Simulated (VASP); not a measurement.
Data:

```
AlFe
1.0
    2.84551     0.00000     0.00000
    0.00000     2.84551     0.00000
    0.00000     0.00000     2.84551
Al Fe
1 1
Direct
  0.99682   0.98524   0.99725
  0.50318   0.51476   0.50275
```

Computed with PBE GGA, VASP's PBE PAW potentials (set 64) (plane waves; VASP 6.6.1). Run with 300 eV cut-off, 7×7×7 Γ-centred mesh, Gaussian smearing of 0.10 eV, potentials Al Fe.

At this cut-off the stress carries a Pulay error, which pulls relaxed volumes low. The run has a spin-polarised start.

**Question.** Which forces act on the atoms, in eV/Å?

**Answer.** 
| atom | Fx | Fy | Fz |
|---|---|---|---|
| Al1 | 0.165 | 0.746 | 0.142 |
| Fe2 | -0.165 | -0.746 | -0.142 |

**Question.** Give the stress tensor in GPa (positive for a compressed cell).

**Answer.** 
```
6.37  0.26  0.05
0.26  5.65  0.23
0.05  0.23  6.38
```
The pressure is its mean diagonal, 6.13 GPa.

The structure comes from a computed database's AlFe entry; how it stands against other phases isn't given here. The cell was not relaxed at this level, atoms are displaced from their ideal sites.
